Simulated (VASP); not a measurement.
Calculation: PBE GGA, VASP's PBE PAW potentials (set 64) (plane waves; VASP 6.6.1).

VASP ran on this input.

POSCAR:
```
BeHg3Se4
1
    5.9810828068     0.0000000000     0.0000000000
    0.0000000000     5.9810828068    -0.0000000000
   -0.0000000000     0.0000000000     5.9810828068
Hg Se Be
3 4 1
Direct
  1.0000000000   1.0000000000   1.0000000000
  0.5000000000   0.5000000000   1.0000000000
  0.5000000000   1.0000000000   0.5000000000
  0.2201519679   0.2798480321   0.2798480321
  0.7798480321   0.7201519679   0.2798480321
  0.7798480321   0.2798480321   0.7201519679
  0.2201519679   0.7201519679   0.7201519679
  1.0000000000   0.5000000000   0.5000000000
```

INCAR:
```
# general
SYSTEM  = BeHg3Se4
PREC    = Accurate
ENCUT   = 400   # plane-wave cut-off (eV)
LREAL   = .False.   # projection in real space or not
LASPH   = .True.   # aspherical one-centre terms

# electronic loop
EDIFF   = 1E-6
NELM    = 100   # most electronic steps
ALGO    = Normal   # blocked Davidson
LMAXMIX = 6   # l cut-off of mixed one-centre charges

# smearing
ISMEAR  = 0   # Gaussian
SIGMA   = 0.05

# functional
GGA     = PE

# output
LWAVE   = .False.
LCHARG  = .True.
```

KPOINTS:
```
Automatic mesh
0
Gamma
4 4 4
0 0 0
```

POTCAR, in this order: Hg Se Be (PBE.64 set). Program: vasp_std.

The resulting files:

File OSZICAR:
```
       N       E                     dE             d eps       ncg     rms          rms(c)
DAV:   1     0.376041035154E+03    0.37604E+03   -0.24559E+04   740   0.121E+03
DAV:   2     0.366017893103E+01   -0.37238E+03   -0.36117E+03   851   0.304E+02
DAV:   3    -0.218660403694E+02   -0.25526E+02   -0.25223E+02   883   0.767E+01
DAV:   4    -0.222681518313E+02   -0.40211E+00   -0.40086E+00   867   0.947E+00
DAV:   5    -0.222749054250E+02   -0.67536E-02   -0.67525E-02   873   0.108E+00    0.123E+01
DAV:   6    -0.207508705991E+02    0.15240E+01   -0.34335E+00   923   0.181E+01    0.100E+01
DAV:   7    -0.207593229667E+02   -0.84524E-02   -0.15808E+00   825   0.558E+00    0.507E+00
DAV:   8    -0.207585195310E+02    0.80344E-03   -0.28127E-01   861   0.462E+00    0.902E-01
DAV:   9    -0.207497684638E+02    0.87511E-02   -0.54501E-02   861   0.229E+00    0.214E-01
DAV:  10    -0.207503299913E+02   -0.56153E-03   -0.43183E-03   800   0.326E-01    0.118E-01
DAV:  11    -0.207502883923E+02    0.41599E-04   -0.33960E-04   881   0.122E-01    0.747E-02
DAV:  12    -0.207504064910E+02   -0.11810E-03   -0.72645E-04   770   0.217E-01    0.555E-02
DAV:  13    -0.207503695279E+02    0.36963E-04   -0.21055E-04   810   0.144E-01    0.154E-02
DAV:  14    -0.207503708363E+02   -0.13084E-05   -0.12905E-05   795   0.143E-02    0.753E-03
DAV:  15    -0.207503720424E+02   -0.12061E-05   -0.24757E-06   662   0.691E-03    0.423E-03
DAV:  16    -0.207503719196E+02    0.12275E-06   -0.15572E-06   538   0.960E-03
   1 F= -.20750372E+02 E0= -.20749767E+02  d E =-.120953E-02
```

### OUTCAR
```
------------------------ aborting loop because EDIFF is reached ----------------------------------------
  FORCE on cell =-STRESS in cart. coord.  units (eV):
  Direction    XX          YY          ZZ          XY          YZ          ZX
  --------------------------------------------------------------------------------------
  Total        0.0502483      0.0502483      0.0502483      0.0000000      0.0000000      0.0000000
  in kB        0.3762636      0.3762636      0.3762636      0.0000000      0.0000000      0.0000000
  external PRESSURE =       0.3762636 kB  Pullay stress =       0.0000000 kB
  volume of cell :      213.96
      direct lattice vectors                 reciprocal lattice vectors
     5.981082807  0.000000000  0.000000000     0.167193806  0.000000000  0.000000000
     0.000000000  5.981082807  0.000000000     0.000000000  0.167193806  0.000000000
     0.000000000  0.000000000  5.981082807     0.000000000  0.000000000  0.167193806
 POSITION                                       TOTAL-FORCE (eV/Angst)
 -----------------------------------------------------------------------------------
      0.00000      0.00000      0.00000        -0.000000     -0.000000     -0.000000
      2.99054      2.99054      0.00000        -0.000000     -0.000000     -0.000000
      2.99054      0.00000      2.99054         0.000000      0.000000     -0.000000
      1.31675      1.67379      1.67379         0.003095     -0.003095     -0.003095
      4.66434      4.30729      1.67379        -0.003095      0.003095     -0.003095
      4.66434      1.67379      4.30729        -0.003095     -0.003095      0.003095
      1.31675      4.30729      4.30729         0.003095      0.003095      0.003095
      0.00000      2.99054      2.99054        -0.000000      0.000000     -0.000000
 -----------------------------------------------------------------------------------
    total drift:                               -0.000000     -0.000000     -0.000000
  FREE ENERGIE OF THE ION-ELECTRON SYSTEM (eV)
  ---------------------------------------------------
  free  energy   TOTEN  =       -20.7503719196 eV

  energy  without entropy=      -20.7491623895  energy(sigma->0) =      -20.74976715
```
(Selected blocks of OUTCAR.)

### OUTCAR
```
 val. band max:        1.4162242291   @ k =   0.5000   0.5000   0.0000

 cond. band min:       2.5242686572   @ k =   0.5000   0.5000   0.5000


 Fermi energy:         1.4314894760

 k-point     1 :       0.0000    0.0000    0.0000
  band No.  band energies     occupation
      1     -11.6185      2.00000
      2     -10.7903      2.00000
      3     -10.7903      2.00000
      4     -10.7903      2.00000
      5      -5.0706      2.00000
      6      -5.0706      2.00000
      7      -5.0706      2.00000
      8      -5.0067      2.00000
      9      -5.0067      2.00000
     10      -4.9615      2.00000
     11      -4.6547      2.00000
     12      -4.6547      2.00000
     13      -4.6547      2.00000
     14      -4.6148      2.00000
     15      -4.6148      2.00000
     16      -4.6148      2.00000
     17      -4.5644      2.00000
     18      -4.5644      2.00000
     19      -4.4675      2.00000
     20      -3.4988      2.00000
     21      -3.0328      2.00000
     22      -3.0328      2.00000
     23      -0.8979      2.00000
     24      -0.8979      2.00000
     25      -0.8979      2.00000
     26      -0.3404      2.00000
     27      -0.3404      2.00000
     28      -0.3404      2.00000
     29       1.2982      1.99984
     30       1.3085      1.99950
     31       1.3085      1.99950
     32       1.3085      1.99950
     33       3.5384      0.00000
     34       3.5384      0.00000
     35       4.6902      0.00000
     36       4.6902      0.00000
     37       4.6902      0.00000

 k-point     2 :       0.2500    0.0000    0.0000
  band No.  band energies     occupation
      1     -11.5233      2.00000
      2     -10.9082      2.00000
      3     -10.7908      2.00000
      4     -10.7908      2.00000
      5      -5.1345      2.00000
      6      -5.0829      2.00000
      7      -5.0459      2.00000
      8      -5.0459      2.00000
      9      -4.9261      2.00000
     10      -4.8446      2.00000
     11      -4.7448      2.00000
...
```

The printed band maximum and minimum don't bound a true gap. The cell's 62 electrons would fill 31 bands, but at Γ band 32 is filled too, and the highest states at (0.5, 0.5, 0) are partly emptied. On this mesh PBE thus gives a metal.

Spin-orbit coupling is left out, though it shifts the bands of the heavy elements here.

The structure was generated: BeHg3Se4 was put into an ordered model structure (P-43m), which need not be its known phase. It was relaxed first, which changed the volume by +7 %.
